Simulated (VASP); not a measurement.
Calculation: PBE GGA, VASP's PBE PAW potentials (set 64) (plane waves; VASP).

The input files of a VASP run:

INCAR:
```
SYSTEM = K2S
PREC = Accurate
ENCUT = 520
EDIFF = 1E-7
NELM = 100
ALGO = Normal
LREAL = .FALSE.
LASPH = .TRUE.
ISMEAR = -5
GGA = PE
LWAVE = .FALSE.
LCHARG = .TRUE.
LORBIT = 11
NEDOS = 601
ISIF = 2
LEFG = .TRUE.
```

File POSCAR:
```
K2S
1
    0.0000000000     3.7284935726     3.7284935726
    3.7284935726    -0.0000000000     3.7284935726
    3.7284935726     3.7284935726     0.0000000000
K S
2 1
Direct
  0.2500000000   0.2500000000   0.2500000000
  0.7500000000   0.7500000000   0.7500000000
  1.0000000000   1.0000000000   0.0000000000
```

**KPOINTS**
```
Automatic mesh
0
Gamma
6 6 6
0 0 0
```

POTCAR, in this order: K_sv S (PBE.64 set). Program: vasp_std.

The run wrote:

**OUTCAR**
```
 ion  position               nearest neighbor table
   1  0.250  0.250  0.250-   3 3.23   3 3.23   3 3.23   3 3.23   2 3.73   2 3.73   2 3.73   2 3.73
                             2 3.73   2 3.73
   2  0.750  0.750  0.750-   3 3.23   3 3.23   3 3.23   3 3.23   1 3.73   1 3.73   1 3.73   1 3.73
                             1 3.73   1 3.73
   3  0.000  0.000  0.000-   2 3.23   2 3.23   2 3.23   1 3.23   2 3.23   1 3.23   1 3.23   1 3.23
  LATTYP: Found a face centered cubic cell.
 ALAT       =     7.4569871452
 Subroutine PRICEL returns:
 Original cell was already a primitive cell.
 Subroutine GETGRP returns: Found 48 space group operations
The static configuration has the point symmetry O_h .
The dynamic configuration has the point symmetry O_h .
 Subroutine INISYM returns: Found 48 space group operations
 Subroutine IBZKPT returns following result:
 Found     16 irreducible k-points:

 Following reciprocal coordinates:
            Coordinates               Weight
  0.000000  0.000000  0.000000      1.000000
  0.166667  0.000000  0.000000      8.000000
  0.333333  0.000000  0.000000      8.000000
  0.500000  0.000000  0.000000      4.000000
  0.166667  0.166667  0.000000      6.000000
  0.333333  0.166667  0.000000     24.000000
  0.500000  0.166667  0.000000     24.000000
 -0.333333  0.166667  0.000000     24.000000
 -0.166667  0.166667  0.000000     12.000000
  0.333333  0.333333  0.000000      6.000000
  0.500000  0.333333  0.000000     24.000000
 -0.333333  0.333333  0.000000     12.000000
  0.500000  0.500000  0.000000      3.000000
  0.500000  0.333333  0.166667     24.000000
 -0.333333  0.333333  0.166667     24.000000
 -0.333333  0.500000  0.166667     12.000000
   k-points           NKPTS =     16   k-points in BZ     NKDIM =     16   number of bands    NBANDS=     16
   number of dos      NEDOS =    601   number of ions     NIONS =      3
   total plane-waves  NPLWV =  64000
   dimension x,y,z NGX =    40 NGY =   40 NGZ =   40
   dimension x,y,z NGXF=    80 NGYF=   80 NGZF=   80
...
```

File OSZICAR:
```
       N       E                     dE             d eps       ncg     rms          rms(c)
DAV:   1     0.160310704083E+03    0.16031E+03   -0.11296E+04   512   0.129E+03
DAV:   2     0.154397866010E+01   -0.15877E+03   -0.15784E+03   584   0.336E+02
DAV:   3    -0.105968301047E+02   -0.12141E+02   -0.12122E+02   976   0.765E+01
DAV:   4    -0.108584167113E+02   -0.26159E+00   -0.26152E+00   704   0.108E+01
DAV:   5    -0.108720773822E+02   -0.13661E-01   -0.13661E-01   848   0.145E+00    0.517E+00
DAV:   6    -0.948335231161E+01    0.13887E+01   -0.42432E+00   616   0.867E+00    0.453E+00
DAV:   7    -0.940316187307E+01    0.80190E-01   -0.11144E+00   640   0.386E+00    0.360E+00
DAV:   8    -0.942141188920E+01   -0.18250E-01   -0.24490E-01   576   0.213E+00    0.559E-01
DAV:   9    -0.941496334484E+01    0.64485E-02   -0.72475E-02   656   0.919E-01    0.515E-01
DAV:  10    -0.942032718194E+01   -0.53638E-02   -0.80563E-03   528   0.415E-01    0.936E-02
DAV:  11    -0.942057726653E+01   -0.25008E-03   -0.24982E-03   680   0.179E-01    0.370E-02
DAV:  12    -0.942084870872E+01   -0.27144E-03   -0.10756E-03   528   0.122E-01    0.512E-02
DAV:  13    -0.942083710107E+01    0.11608E-04   -0.99305E-05   800   0.340E-02    0.241E-02
DAV:  14    -0.942083497655E+01    0.21245E-05   -0.23557E-05   616   0.156E-02    0.470E-03
DAV:  15    -0.942083492634E+01    0.50207E-07   -0.70764E-07   640   0.505E-03
   1 F= -.94208349E+01 E0= -.94208349E+01  d E =0.000000E+00
```

### OUTCAR
```
------------------------ aborting loop because EDIFF is reached ----------------------------------------
  FORCE on cell =-STRESS in cart. coord.  units (eV):
  Direction    XX          YY          ZZ          XY          YZ          ZX
  --------------------------------------------------------------------------------------
  Total        0.0499905      0.0499905      0.0499905      0.0000000      0.0000000     -0.0000000
  in kB        0.7726233      0.7726233      0.7726233      0.0000000      0.0000000     -0.0000000
  external PRESSURE =       0.7726233 kB  Pullay stress =       0.0000000 kB
  volume of cell :      103.66
      direct lattice vectors                 reciprocal lattice vectors
     0.000000000  3.728493573  3.728493573    -0.134102417  0.134102417  0.134102417
     3.728493573  0.000000000  3.728493573     0.134102417 -0.134102417  0.134102417
     3.728493573  3.728493573  0.000000000     0.134102417  0.134102417 -0.134102417
  FREE ENERGIE OF THE ION-ELECTRON SYSTEM (eV)
  ---------------------------------------------------
  free  energy   TOTEN  =        -9.4208349263 eV

  energy  without entropy=       -9.4208349263  energy(sigma->0) =       -9.42083493

 total charge

# of ion       s       p       d       tot
------------------------------------------
    1        1.966   5.577   0.033   7.576
    2        1.966   5.577   0.033   7.576
    3        1.315   2.393   0.000   3.708
--------------------------------------------------
tot          5.246  13.546   0.067  18.859
```
(Selected blocks of OUTCAR.)

The compound is K2S in the antifluorite structure. It was relaxed first.
